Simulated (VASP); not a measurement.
Calculation: PBEsol GGA, VASP's PBE PAW potentials (set 64) (plane waves; VASP).

The input files of a VASP run:

**KPOINTS**
```
Automatic
0
gamma
 4 4 1
0 0 0
```

**INCAR**
```
ALGO  =  Normal
DIPOL  =  0.5 0.5 0.5
EDIFF  =  1E-6
ENCUT  =  450
GGA  =  PS
IDIPOL  =  3
ISMEAR  =  0
LASPH  =  .True.
LCHARG  =  .False.
LDIPOL  =  .True.
LMAXMIX  =  4
LORBIT  =  11
LREAL  =  Auto
LVHAR  =  .True.
LWAVE  =  .False.
NELM  =  100
NELMIN  =  4
PREC  =  Normal
SIGMA  =  0.05
SYSTEM  =  GaN(110) slab
```

File POSCAR:
```
GaN(110) slab
1
    5.1800056344     0.0000000000     0.0000000000
    0.0000000000     5.5114622623     0.0000000000
    0.0000000000     0.0000000000    24.5087233797
Ga N
12 12
Direct
  0.0206672045   0.8824888712   0.6537804511
  0.5206672045   0.6175111288   0.6537804511
  0.9962175599   0.4140227970   0.5997254375
  0.4962175599   0.0859772030   0.5997254375
  0.9974040860   0.9159629425   0.5316971108
  0.4974040860   0.5840370575   0.5316971108
  0.9974040860   0.4159629425   0.4683028892
  0.4974040860   0.0840370575   0.4683028892
  0.9962175599   0.9140227970   0.4002745625
  0.4962175599   0.5859772030   0.4002745625
  0.0206672045   0.3824888712   0.3462195489
  0.5206672045   0.1175111288   0.3462195489
  0.3699719296   0.9195691821   0.6631629306
  0.8699719296   0.5804308179   0.6631629306
  0.3721882865   0.4163271903   0.5979355180
  0.8721882865   0.0836728097   0.5979355180
  0.3745509336   0.9182372721   0.5328157740
  0.8745509336   0.5817627279   0.5328157740
  0.3745509336   0.4182372721   0.4671842260
  0.8745509336   0.0817627279   0.4671842260
  0.3721882865   0.9163271903   0.4020644820
  0.8721882865   0.5836728097   0.4020644820
  0.3699719296   0.4195691821   0.3368370694
  0.8699719296   0.0804308179   0.3368370694
```

POTCAR, in this order: Ga_d N (PBE.64 set). Program: vasp_std. Read from the step before: WAVECAR.

The run wrote:

### OUTCAR
```
 ion  position               nearest neighbor table
   1  0.021  0.882  0.654-  13 1.84  14 1.85  16 1.92   3 2.90
   2  0.521  0.618  0.654-  14 1.84  13 1.85  15 1.92   4 2.90
   3  0.996  0.414  0.600-  14 1.92  16 1.93  15 1.95  18 1.99   1 2.90
   4  0.496  0.086  0.600-  13 1.92  15 1.93  16 1.95  17 1.99   2 2.90
   5  0.997  0.916  0.532-  20 1.93  18 1.95  17 1.95  16 1.98
   6  0.497  0.584  0.532-  19 1.93  17 1.95  18 1.95  15 1.98
   7  0.997  0.416  0.468-  18 1.93  20 1.95  19 1.95  22 1.98
   8  0.497  0.084  0.468-  17 1.93  19 1.95  20 1.95  21 1.98
   9  0.996  0.914  0.400-  24 1.92  22 1.93  21 1.95  20 1.99  11 2.90
  10  0.496  0.586  0.400-  23 1.92  21 1.93  22 1.95  19 1.99  12 2.90
  11  0.021  0.382  0.346-  23 1.84  24 1.85  22 1.92   9 2.90
  12  0.521  0.118  0.346-  24 1.84  23 1.85  21 1.92  10 2.90
  13  0.370  0.920  0.663-   1 1.84   2 1.85   4 1.92
  14  0.870  0.580  0.663-   2 1.84   1 1.85   3 1.92
  15  0.372  0.416  0.598-   2 1.92   4 1.93   3 1.95   6 1.98
  16  0.872  0.084  0.598-   1 1.92   3 1.93   4 1.95   5 1.98
  17  0.375  0.918  0.533-   8 1.93   6 1.95   5 1.95   4 1.99
  18  0.875  0.582  0.533-   7 1.93   5 1.95   6 1.95   3 1.99
  19  0.375  0.418  0.467-   6 1.93   8 1.95   7 1.95  10 1.99
  20  0.875  0.082  0.467-   5 1.93   7 1.95   8 1.95   9 1.99
  21  0.372  0.916  0.402-  12 1.92  10 1.93   9 1.95   8 1.98
  22  0.872  0.584  0.402-  11 1.92   9 1.93  10 1.95   7 1.98
  23  0.370  0.420  0.337-  11 1.84  12 1.85  10 1.92
  24  0.870  0.080  0.337-  12 1.84  11 1.85   9 1.92
...
```

OSZICAR:
```
       N       E                     dE             d eps       ncg     rms          rms(c)
DAV:   1    -0.150962838030E+03   -0.15096E+03   -0.19246E-05  2412   0.101E-01    0.496E-03
DAV:   2    -0.150962836923E+03    0.11074E-05   -0.11889E-05  3108   0.447E-02    0.290E-03
DAV:   3    -0.150962836949E+03   -0.26383E-07   -0.42219E-06  2260   0.987E-03    0.206E-03
DAV:   4    -0.150962836933E+03    0.15694E-07   -0.41645E-07  1500   0.857E-03
   1 F= -.15096284E+03 E0= -.15096284E+03  d E =-.482815E-16
```

**OUTCAR**
```
------------------------ aborting loop because EDIFF is reached ----------------------------------------
  FORCE on cell =-STRESS in cart. coord.  units (eV):
  Direction    XX          YY          ZZ          XY          YZ          ZX
  --------------------------------------------------------------------------------------
  Total        1.7640586      1.2110376     -2.1555278      0.0000000      0.0000000      0.0000000
  in kB        4.0392975      2.7730037     -4.9356738      0.0000000      0.0000000      0.0000000
  external PRESSURE =       0.6255425 kB  Pullay stress =       0.0000000 kB
  volume of cell :      699.71
      direct lattice vectors                 reciprocal lattice vectors
     5.180005634  0.000000000  0.000000000     0.193049983  0.000000000  0.000000000
     0.000000000  5.511462262  0.000000000     0.000000000  0.181440052  0.000000000
     0.000000000  0.000000000 24.508723380     0.000000000  0.000000000  0.040801799
 POSITION                                       TOTAL-FORCE (eV/Angst)
 -----------------------------------------------------------------------------------
      0.10706      4.86380     16.02332         0.030309      0.017303      0.003276
      2.69706      3.40339     16.02332         0.030309     -0.017303      0.003276
      5.16041      2.28187     14.69850        -0.003183      0.001687      0.009328
      2.57041      0.47386     14.69850        -0.003183     -0.001687      0.009328
      5.16656      5.04830     13.03122        -0.007306      0.000495      0.017103
      2.57656      3.21890     13.03122        -0.007306     -0.000495      0.017103
      5.16656      2.29256     11.47751        -0.007306      0.000495     -0.017103
      2.57656      0.46317     11.47751        -0.007306     -0.000495     -0.017103
      5.16041      5.03760      9.81022        -0.003183      0.001687     -0.009328
      2.57041      3.22959      9.81022        -0.003183     -0.001687     -0.009328
      0.10706      2.10807      8.48540         0.030309      0.017303     -0.003276
      2.69706      0.64766      8.48540         0.030309     -0.017303     -0.003276
      1.91646      5.06817     16.25328        -0.018520      0.011217     -0.029331
      4.50646      3.19902     16.25328        -0.018520     -0.011217     -0.029331
      1.92794      2.29457     14.65464        -0.001170     -0.004274     -0.002157
      4.51794      0.46116     14.65464        -0.001170      0.004274     -0.002157
      1.94018      5.06083     13.05863        -0.000129      0.013225     -0.004203
      4.53018      3.20636     13.05863        -0.000129     -0.013225     -0.004203
      1.94018      2.30510     11.45009        -0.000129      0.013225      0.004203
      4.53018      0.45063     11.45009        -0.000129     -0.013225      0.004203
      1.92794      5.05030      9.85409        -0.001170     -0.004274      0.002157
      4.51794      3.21689      9.85409        -0.001170      0.004274      0.002157
      1.91646      2.31244      8.25545        -0.018520      0.011217      0.029331
      4.50646      0.44329      8.25545        -0.018520     -0.011217      0.029331
 -----------------------------------------------------------------------------------
    total drift:                                0.000491      0.000000     -0.000128
  FREE ENERGIE OF THE ION-ELECTRON SYSTEM (eV)
  ---------------------------------------------------
  free  energy   TOTEN  =      -150.9628369334 eV

  energy  without entropy=     -150.9628369334  energy(sigma->0) =     -150.96283693

 total charge

# of ion       s       p       d       tot
------------------------------------------
    1        0.861   0.889  10.166  11.917
    2        0.861   0.889  10.166  11.917
    3        0.791   0.910  10.187  11.887
    4        0.791   0.910  10.187  11.887
    5        0.791   0.902  10.178  11.871
    6        0.791   0.902  10.178  11.871
    7        0.791   0.902  10.178  11.871
    8        0.791   0.902  10.178  11.871
    9        0.791   0.910  10.187  11.887
   10        0.791   0.910  10.187  11.887
   11        0.861   0.889  10.166  11.917
   12        0.861   0.889  10.166  11.917
   13        1.245   2.441   0.000   3.686
   14        1.245   2.441   0.000   3.686
   15        1.228   2.490   0.000   3.718
   16        1.228   2.490   0.000   3.718
   17        1.225   2.487   0.000   3.712
   18        1.225   2.487   0.000   3.712
   19        1.225   2.487   0.000   3.712
   20        1.225   2.487   0.000   3.712
   21        1.228   2.490   0.000   3.718
   22        1.228   2.490   0.000   3.718
   23        1.245   2.441   0.000   3.686
   24        1.245   2.441   0.000   3.686
--------------------------------------------------
tot         24.560  40.476 122.124 187.159
```
(Selected blocks of OUTCAR.)

This is a static run at fixed atoms and cell: the electronic loop converged, and forces of up to 0.036 eV/Å remain on the atoms.  At this cut-off the stress carries a Pulay error, which pulls relaxed volumes low.

The cell is a thin slab with vacuum, built from GaN (wurtzite): (110) face.
